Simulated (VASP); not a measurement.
Runs of VASP 6.6.1 on CuF. Symmetry: Pm-3m, No. 221, cubic system. Conventional cell: a = 2.730 Å, b = 2.730 Å, c = 2.730 Å, α = 90.00°, β = 90.00°, γ = 90.00°. Cu (site symmetry m-3m) is surrounded by 8 F at 2.36 Å. F (site symmetry m-3m) has 8 Cu at 2.36 Å as nearest neighbours. The cell was built by a generator and needn't be a form met in nature.

| task | level | cell | k mesh | cutoff (eV) | gap on the mesh (eV) | pressure (GPa) | relaxed volume (Å³/atom) |
| --- | --- | --- | --- | --- | --- | --- | --- |
| single point | PBEsol | Pm-3m, 10.17 Å³/atom | 8 × 8 × 8 | 520 | none | -0.1 | - |
| relaxation of cell and atoms | PBE | relaxed | 10 × 10 × 10 | 600 | none | 0.0 | 10.03 |
| single point | PBE | Pm-3m, 10.9 Å³/atom | 10 × 10 × 10 | 520 | none | -0.1 | - |
| relaxation of cell and atoms | PBEsol | relaxed | 8 × 8 × 8 | 600 | none | -0.1 | (a) |

Alike in all rows: potentials or basis VASP PAW PBE potentials, release 64 (Cu, F); no spin polarisation; smearing fermi-dirac 0.02 eV.

Question: Fill in the values left out.

Answer: (a) 10.16.

Caveats: the run has no spin polarisation; semilocal functionals often make such compounds metallic where correlation or magnetic order opens a gap, which also shifts bond lengths; the PAW data sets were made with another functional, which shifts forces and pressure a little (some runs); the volume moved by over 15 % at a fixed basis, so the end points are rough (some runs).

A gap of «none» marks a metal or a gap under the smearing width.

Wall time of the runs with 2 atoms in the input: PBEsol single point, 12 s; PBE single point, 13 s; PBEsol cell relaxation, 19 s; PBE cell relaxation, 66 s. They ran on one MPI rank of Intel Xeon Platinum 8488C (Sapphire Rapids). Launch command: `mpirun -np 1 vasp_std > vasp.out`. The times give a sense of scale, and aren't a controlled comparison. The hosts were shared, so the times are rough.
